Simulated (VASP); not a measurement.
Method: r2SCAN meta-GGA, VASP's PBE PAW potentials (set 64) (plane waves; VASP 6.6.1).

A VASP calculation is set up with these files.

INCAR:
```
ALGO = Normal
EDIFF = 1E-7
ENCUT = 520
ISIF = 2
ISMEAR = 1
LASPH = .True.
LCHARG = .False.
LMAXMIX = 6
LMIXTAU = .True.
LREAL = .False.
LWAVE = .False.
METAGGA = R2SCAN
NELM = 100
PREC = Accurate
SIGMA = 0.1
SYSTEM = TaC
```

File KPOINTS:
```
Automatic
0
gamma
 14 14 14
```

POSCAR:
```
TaC
3.1590360
  0.0000000000   0.7071067231   0.7071067231
  0.7071067231   0.0000000000   0.7071067231
  0.7071067231   0.7071067231   0.0000000000
Ta C
1 1
direct
  0.0000000000   0.0000000000   0.0000000000
  0.5000000000   0.5000000000   0.5000000000
```

POTCAR, in this order: Ta_pv C (PBE.64 set). Program: vasp_std.

The run wrote:

**OUTCAR**
```
 ion  position               nearest neighbor table
   1  0.000  0.000  0.000-   2 2.23   2 2.23   2 2.23   2 2.23   2 2.23   2 2.23
   2  0.500  0.500  0.500-   1 2.23   1 2.23   1 2.23   1 2.23   1 2.23   1 2.23
  LATTYP: Found a face centered cubic cell.
 ALAT       =     4.4675511882
 Subroutine PRICEL returns:
 Original cell was already a primitive cell.
 Subroutine GETGRP returns: Found 48 space group operations
The static configuration has the point symmetry O_h .
The dynamic configuration has the point symmetry O_h .
 Subroutine INISYM returns: Found 48 space group operations
 Subroutine IBZKPT returns following result:
 Found    104 irreducible k-points:

 Following reciprocal coordinates:
            Coordinates               Weight
  0.000000  0.000000  0.000000      1.000000
  0.071429  0.000000  0.000000      8.000000
  0.142857  0.000000  0.000000      8.000000
  0.214286  0.000000  0.000000      8.000000
  0.285714  0.000000  0.000000      8.000000
  0.357143  0.000000  0.000000      8.000000
  0.428571  0.000000  0.000000      8.000000
  0.500000  0.000000  0.000000      4.000000
  0.071429  0.071429  0.000000      6.000000
  0.142857  0.071429  0.000000     24.000000
  0.214286  0.071429  0.000000     24.000000
  0.285714  0.071429  0.000000     24.000000
  0.357143  0.071429  0.000000     24.000000
  0.428571  0.071429  0.000000     24.000000
  0.500000  0.071429  0.000000     24.000000
 -0.428571  0.071429  0.000000     24.000000
 -0.357143  0.071429  0.000000     24.000000
 -0.285714  0.071429  0.000000     24.000000
 -0.214286  0.071429  0.000000     24.000000
 -0.142857  0.071429  0.000000     24.000000
 -0.071429  0.071429  0.000000     12.000000
  0.142857  0.142857  0.000000      6.000000
  0.214286  0.142857  0.000000     24.000000
  0.285714  0.142857  0.000000     24.000000
...
```

File OSZICAR:
```
       N       E                     dE             d eps       ncg     rms          rms(c)
DAV:   1     0.397300822077E+02    0.39730E+02   -0.86357E+03  2288   0.138E+03
DAV:   2    -0.633256186152E+02   -0.10306E+03   -0.99389E+02  2661   0.326E+02
DAV:   3    -0.664884321481E+02   -0.31628E+01   -0.30934E+01  2972   0.510E+01
DAV:   4    -0.665342514099E+02   -0.45819E-01   -0.45417E-01  2683   0.566E+00
DAV:   5    -0.665350925431E+02   -0.84113E-03   -0.84084E-03  2895   0.601E-01    0.255E+01
DAV:   6    -0.592530701068E+02    0.72820E+01   -0.12840E+01  2525   0.354E+01    0.919E+00
DAV:   7    -0.597390157333E+02   -0.48595E+00   -0.37913E-01  2449   0.677E+00    0.540E+00
DAV:   8    -0.595532977398E+02    0.18572E+00   -0.31488E-01  2510   0.606E+00    0.113E+00
DAV:   9    -0.598508509787E+02   -0.29755E+00   -0.14582E-01  2384   0.410E+00    0.413E-01
DAV:  10    -0.598433279771E+02    0.75230E-02   -0.44146E-02  2588   0.182E+00    0.374E-01
DAV:  11    -0.598503840598E+02   -0.70561E-02   -0.67144E-03  2623   0.849E-01    0.174E-01
DAV:  12    -0.598524933052E+02   -0.21092E-02   -0.14374E-03  2381   0.447E-01    0.584E-02
DAV:  13    -0.598525615111E+02   -0.68206E-04   -0.32915E-04  2742   0.196E-01    0.369E-02
DAV:  14    -0.598525656108E+02   -0.40997E-05   -0.65981E-05  2426   0.968E-02    0.280E-02
DAV:  15    -0.598525891450E+02   -0.23534E-04   -0.23115E-05  2513   0.391E-02    0.410E-03
DAV:  16    -0.598525813453E+02    0.77996E-05   -0.27606E-06  2556   0.192E-02    0.171E-03
DAV:  17    -0.598525825507E+02   -0.12054E-05   -0.17412E-07  1831   0.448E-03    0.103E-03
DAV:  18    -0.598525814999E+02    0.10508E-05   -0.45408E-08  1186   0.281E-03    0.263E-04
DAV:  19    -0.598525816889E+02   -0.18907E-06   -0.62950E-09  1177   0.115E-03    0.312E-04
DAV:  20    -0.598525812790E+02    0.40992E-06   -0.23476E-09  1174   0.756E-04    0.284E-04
DAV:  21    -0.598525813641E+02   -0.85075E-07   -0.18799E-09  1174   0.577E-04
   1 F= -.59852581E+02 E0= -.59852329E+02  d E =-.757556E-03
```

OUTCAR:
```
------------------------ aborting loop because EDIFF is reached ----------------------------------------
  FORCE on cell =-STRESS in cart. coord.  units (eV):
  Direction    XX          YY          ZZ          XY          YZ          ZX
  --------------------------------------------------------------------------------------
  Total        0.0103765      0.0103765      0.0103765     -0.0000000      0.0000000      0.0000000
  in kB        0.7457815      0.7457815      0.7457815     -0.0000000      0.0000000      0.0000000
  external PRESSURE =       0.7457815 kB  Pullay stress =       0.0000000 kB
  volume of cell :       22.29
      direct lattice vectors                 reciprocal lattice vectors
     0.000000000  2.233775594  2.233775594    -0.223836271  0.223836271  0.223836271
     2.233775594  0.000000000  2.233775594     0.223836271 -0.223836271  0.223836271
     2.233775594  2.233775594  0.000000000     0.223836271  0.223836271 -0.223836271
 POSITION                                       TOTAL-FORCE (eV/Angst)
 -----------------------------------------------------------------------------------
      0.00000      0.00000      0.00000         0.000000      0.000000      0.000000
      2.23378      2.23378      2.23378        -0.000000     -0.000000     -0.000000
 -----------------------------------------------------------------------------------
    total drift:                                0.000000     -0.000000     -0.000000
  FREE ENERGIE OF THE ION-ELECTRON SYSTEM (eV)
  ---------------------------------------------------
  free  energy   TOTEN  =       -59.8525813641 eV

  energy  without entropy=      -59.8518238086  energy(sigma->0) =      -59.85232885
```
(Selected blocks of OUTCAR.)

The compound is TaC in the rock salt structure. It was relaxed first. The electron count is odd and the run is not spin-polarised, which forces a metal.
